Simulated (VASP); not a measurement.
Given:

```yaml
crystal:
  lattice:
    - [0.00000, 3.18015, 3.18015]
    - [3.18015, 0.00000, 3.18015]
    - [3.18015, 3.18015, 0.00000]
  atoms:
    - { symbol: Mg, position: [0.25000, 0.25000, 0.25000] }
    - { symbol: Mg, position: [0.75000, 0.75000, 0.75000] }
    - { symbol: Si, position: [0.00000, 0.00000, 0.00000] }
```

Method: PBE GGA, VASP's PBE PAW potentials (set 64) (plane waves; VASP). Settings: 480 eV cut-off, 8×8×8 Γ-centred mesh, Gaussian smearing of 0.050 eV, potentials Mg Si.

Each relaxation starts from this cell; other phases were not tried.

The cell is relaxed at 1 GPa. What happens?

The volume per atom goes from 21.44 to 21.06 Å³ (-1.8 %), and the cell becomes a = b = c = 6.3222 Å, α = β = γ = 90.00°, space group Fm-3m. The gap on the mesh goes from 0.21 to 0.19 eV.

The cell is relaxed at 15 GPa. What happens?

The volume per atom goes from 21.44 to 17.75 Å³ (-17.2 %), and the cell becomes a = b = c = 5.9726 Å, α = β = γ = 90.00°, space group Fm-3m. The gap on the mesh, 0.21 eV at the start, closes.

Failed runs are left out, and for metals the shear rows, which the mesh's noise covers.

The compound is Mg2Si in the antifluorite structure.
